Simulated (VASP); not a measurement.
Level of theory: vdW-DF2, VASP's PBE PAW potentials (set 64) (plane waves; VASP 6.6.1).

VASP input:

INCAR:
```
# general
SYSTEM   = Mg2Si
PREC     = Accurate
ENCUT    = 520   # plane-wave cut-off (eV)
LREAL    = F
LASPH    = T   # aspherical one-centre terms

# electronic loop
EDIFF    = 1E-6   # SCF stop (eV)
NELM     = 100
ALGO     = Normal

# smearing
ISMEAR   = 0   # Gaussian
SIGMA    = 0.05   # width (eV)

# functional
GGA      = ML
LUSE_VDW = T
AGGAC    = 0.0
ZAB_VDW  = -1.8867

# ions
IBRION   = 2
NSW      = 60
ISIF     = 3   # ions, shape and volume
EDIFFG   = -0.02   # ionic stop

# output
LWAVE    = F
LCHARG   = F
```

File KPOINTS:
```
kpoints
0
G
  6 6 6
```

### POSCAR
```
Mg2Si
1
    0.0000000000     3.1992545251     3.1992545251
    3.1992545251    -0.0000000000     3.1992545251
    3.1992545251     3.1992545251     0.0000000000
Mg Si
2 1
Direct
  0.2500000000   0.2500000000   0.2500000000
  0.7500000000   0.7500000000   0.7500000000
  1.0000000000   1.0000000000   1.0000000000
```

POTCAR, in this order: Mg Si (PBE.64 set). Program: vasp_std.

The resulting files:

OSZICAR:
```
       N       E                     dE             d eps       ncg     rms          rms(c)
DAV:   1     0.105528940804E+02    0.10553E+02   -0.27295E+03   256   0.720E+02
DAV:   2    -0.398469159572E+01   -0.14538E+02   -0.14050E+02   392   0.644E+01
DAV:   3    -0.432826224336E+01   -0.34357E+00   -0.34357E+00   336   0.117E+01
DAV:   4    -0.432974059565E+01   -0.14784E-02   -0.14784E-02   440   0.850E-01
DAV:   5    -0.432974132772E+01   -0.73207E-06   -0.73186E-06   304   0.189E-02    0.329E+00
DAV:   6    -0.368286526936E+01    0.64688E+00   -0.20122E+00   304   0.618E+00    0.155E+00
DAV:   7    -0.365659714773E+01    0.26268E-01   -0.51559E-01   352   0.366E+00    0.897E-01
DAV:   8    -0.367891722715E+01   -0.22320E-01   -0.49788E-02   288   0.209E+00    0.158E-01
DAV:   9    -0.367907854564E+01   -0.16132E-03   -0.25070E-04   400   0.157E-01    0.117E-01
DAV:  10    -0.367928186967E+01   -0.20332E-03   -0.55441E-04   272   0.272E-01    0.133E-02
DAV:  11    -0.367928113561E+01    0.73406E-06   -0.53148E-06   408   0.140E-02
   1 F= -.36792811E+01 E0= -.36792811E+01  d E =-.367928E+01
```

### OUTCAR
```
------------------------ aborting loop because EDIFF is reached ----------------------------------------
  FORCE on cell =-STRESS in cart. coord.  units (eV):
  Direction    XX          YY          ZZ          XY          YZ          ZX
  --------------------------------------------------------------------------------------
  Total       -0.0142595     -0.0142595     -0.0142595      0.0000000     -0.0000000     -0.0000000
  in kB       -0.3488495     -0.3488495     -0.3488495      0.0000000     -0.0000000     -0.0000000
  external PRESSURE =      -0.3488495 kB  Pullay stress =       0.0000000 kB
  volume of cell :       65.49
      direct lattice vectors                 reciprocal lattice vectors
     0.000000000  3.199254525  3.199254525    -0.156286409  0.156286409  0.156286409
     3.199254525  0.000000000  3.199254525     0.156286409 -0.156286409  0.156286409
     3.199254525  3.199254525  0.000000000     0.156286409  0.156286409 -0.156286409
  FREE ENERGIE OF THE ION-ELECTRON SYSTEM (eV)
  ---------------------------------------------------
  free  energy   TOTEN  =        -3.6792811356 eV

  energy  without entropy=       -3.6792811282  energy(sigma->0) =       -3.67928113

 reached required accuracy - stopping structural energy minimisation
```
(Selected blocks of OUTCAR.)

The compound is Mg2Si in the antifluorite structure. It was relaxed first. The start is the result of an earlier pass.
